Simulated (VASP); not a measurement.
These are PBE GGA with D4 dispersion, VASP's PBE PAW potentials (set 64) (plane waves; VASP) values and carry that method's errors.

The input files of a VASP run:

INCAR:
```
ISIF  =  2   ! forces and stress, cell fixed
LCHARG  =  .TRUE.
NELM  =  100   ! most electronic steps
LMAXMIX  =  4   ! l cut-off of mixed one-centre charges
ENCUT  =  520   ! plane-wave cut-off (eV)
ISMEAR  =  -5   ! tetrahedra, Bloechl
NEDOS  =  601
IVDW  =  13   ! D4
LORBIT  =  11
EDIFF  =  1E-7
LREAL  =  .FALSE.   ! projection in real space or not
LEFG  =  .TRUE.
LWAVE  =  .FALSE.
LASPH  =  .TRUE.   ! aspherical one-centre terms
ALGO  =  Normal
PREC  =  Accurate
SYSTEM  =  CdI2
GGA  =  PE
```

KPOINTS:
```
Automatic mesh
0
Gamma
7 7 4
0 0 0
```

POSCAR:
```
CdI2
1
    2.1204968303    -3.6728085354     0.0000000000
    2.1204968303     3.6728085354    -0.0000000000
    0.0000000000     0.0000000000     6.8818550903
Cd I
1 2
Direct
  0.0000000000   0.0000000000   0.0000000000
  0.3333330000   0.6666670000   0.2517729459
  0.6666670000   0.3333330000   0.7482270541
```

POTCAR, in this order: Cd I (PBE.64 set). Program: vasp_std.

The run wrote:

**OSZICAR**
```
       N       E                     dE             d eps       ncg     rms          rms(c)
DAV:   1     0.161919014685E+03    0.16192E+03   -0.11676E+04   952   0.131E+03
DAV:   2     0.312175817550E+01   -0.15880E+03   -0.15624E+03  1187   0.278E+02
DAV:   3    -0.568997839821E+01   -0.88117E+01   -0.87986E+01  1092   0.670E+01
DAV:   4    -0.582470034188E+01   -0.13472E+00   -0.13471E+00  1462   0.772E+00
DAV:   5    -0.582548016042E+01   -0.77982E-03   -0.77981E-03  1233   0.516E-01    0.659E+00
DAV:   6    -0.551504963800E+01    0.31043E+00   -0.70778E-01  1016   0.885E+00    0.547E+00
DAV:   7    -0.549133987234E+01    0.23710E-01   -0.23831E-01  1096   0.321E+00    0.215E+00
DAV:   8    -0.549088799616E+01    0.45188E-03   -0.30674E-02  1045   0.210E+00    0.425E-01
DAV:   9    -0.549078334897E+01    0.10465E-03   -0.30663E-03  1217   0.644E-01    0.133E-01
DAV:  10    -0.549080678175E+01   -0.23433E-04   -0.33651E-04  1073   0.197E-01    0.359E-02
DAV:  11    -0.549081757261E+01   -0.10791E-04   -0.27288E-05  1218   0.470E-02    0.162E-02
DAV:  12    -0.549081832077E+01   -0.74816E-06   -0.20926E-06  1236   0.126E-02    0.905E-03
DAV:  13    -0.549081817277E+01    0.14800E-06   -0.12114E-06  1107   0.953E-03    0.125E-03
DAV:  14    -0.549081812644E+01    0.46327E-07   -0.10860E-07   824   0.387E-03
   1 F= -.65572315E+01 E0= -.65572315E+01  d E =0.000000E+00
```

OUTCAR:
```
------------------------ aborting loop because EDIFF is reached ----------------------------------------
  Edisp (eV):   -1.06641
  FORCE on cell =-STRESS in cart. coord.  units (eV):
  Direction    XX          YY          ZZ          XY          YZ          ZX
  --------------------------------------------------------------------------------------
  Total       0.03020     0.03020    -0.06157     0.00000    -0.00000     0.00000
  in kB       0.45134     0.45134    -0.92023     0.00000    -0.00000     0.00000
  external pressure =       -0.01 kB  Pullay stress =        0.00 kB
  volume of cell :      107.19
      direct lattice vectors                 reciprocal lattice vectors
     2.120496830 -3.672808535  0.000000000     0.235793797 -0.136135602  0.000000000
     2.120496830  3.672808535  0.000000000     0.235793797  0.136135602  0.000000000
     0.000000000  0.000000000  6.881855090     0.000000000  0.000000000  0.145309657
  FREE ENERGIE OF THE ION-ELECTRON SYSTEM (eV)
  ---------------------------------------------------
  free  energy   TOTEN  =        -6.5572315060 eV

  energy  without entropy=       -6.5572315060  energy(sigma->0) =       -6.55723151

 total charge

# of ion       s       p       d       tot
------------------------------------------
    1        0.384   0.238   9.576  10.198
    2        1.515   2.771   0.014   4.301
    3        1.515   2.771   0.014   4.301
--------------------------------------------------
tot          3.415   5.780   9.605  18.800

 Electric field gradients after diagonalization (V/A^2)
 (convention: |V_zz| > |V_xx| > |V_yy|)
----------------------------------------------------------------------
 ion       V_xx      V_yy      V_zz     asymmetry (V_yy - V_xx)/ V_zz
----------------------------------------------------------------------
   1       0.072     0.070    -0.141       0.013
   2      20.081    20.081   -40.162       0.000
   3      20.081    20.081   -40.162       0.000
```
(Selected blocks of OUTCAR.)

The compound is CdI2 in the 1T layered structure. It was relaxed first.
